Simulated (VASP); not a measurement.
Here is the system:

```xyz
4
Lattice="1.4356 0.8289 6.1170 -1.4356 0.8289 6.1170 0.0000 -1.6577 6.1170" Properties=species:S:1:pos:R:3 pbc="T T T"
Li     0.0000     0.0000     9.1755
Ag     0.0000     0.0000     0.0000
F      0.0000     0.0000     2.0248
F      0.0000     0.0000    16.3262
```

Computed with LDA (Ceperley-Alder, Perdew-Zunger), VASP's LDA PAW potentials (set 64) (plane waves; VASP 6.6.1). Run with 520 eV cut-off, 16×16×16 Γ-centred mesh, Gaussian smearing of 0.010 eV, potentials Li_sv Ag F.

Question: Give the direction-averaged independent-particle dielectric function (no local fields, no excitons; fine structure carries the noise of the k-mesh).

Answer: 
```tsv
ħω (eV)	ε₁	ε₂
0.00	4.62	0.00
0.30	4.63	0.00
0.70	4.69	0.00
1.10	4.80	0.00
1.50	4.97	0.00
1.90	5.24	0.00
2.30	5.67	0.00
2.70	6.39	0.00
3.00	7.41	0.00
3.40	10.20	2.05
3.80	7.45	11.07
4.20	1.11	7.53
4.60	1.10	2.17
5.00	1.46	5.41
5.40	-0.19	3.84
5.80	0.61	2.81
6.10	-0.02	3.65
6.50	0.31	2.30
6.90	0.60	1.96
7.30	0.36	1.48
7.70	0.34	0.71
8.10	0.79	0.61
8.50	1.07	0.49
8.90	1.52	0.32
9.20	1.75	0.42
9.60	1.86	0.85
10.00	1.90	0.74
10.40	2.06	0.95
10.80	2.00	0.72
11.20	1.96	0.84
11.60	1.94	1.22
12.00	1.92	1.22
12.30	1.85	1.24
12.70	2.25	1.17
13.10	1.72	1.42
13.50	1.86	1.36
13.90	1.71	2.07
14.30	1.64	1.49
14.70	1.68	1.65
15.10	1.47	1.84
```
ε₂ peaks at 3.9 eV (height 12.1), 4.9 eV (height 6.4), 5.3 eV (height 6.5), 6.0 eV (height 3.9); ε₁(0) averages 4.62, so the electronic refractive index below the gap tends to √4.62 = 2.15.

The structure comes from a computed database's LiAgF2 entry (R-3m); how it stands against other phases isn't given here. It was relaxed first, which changed the volume by -15 %.
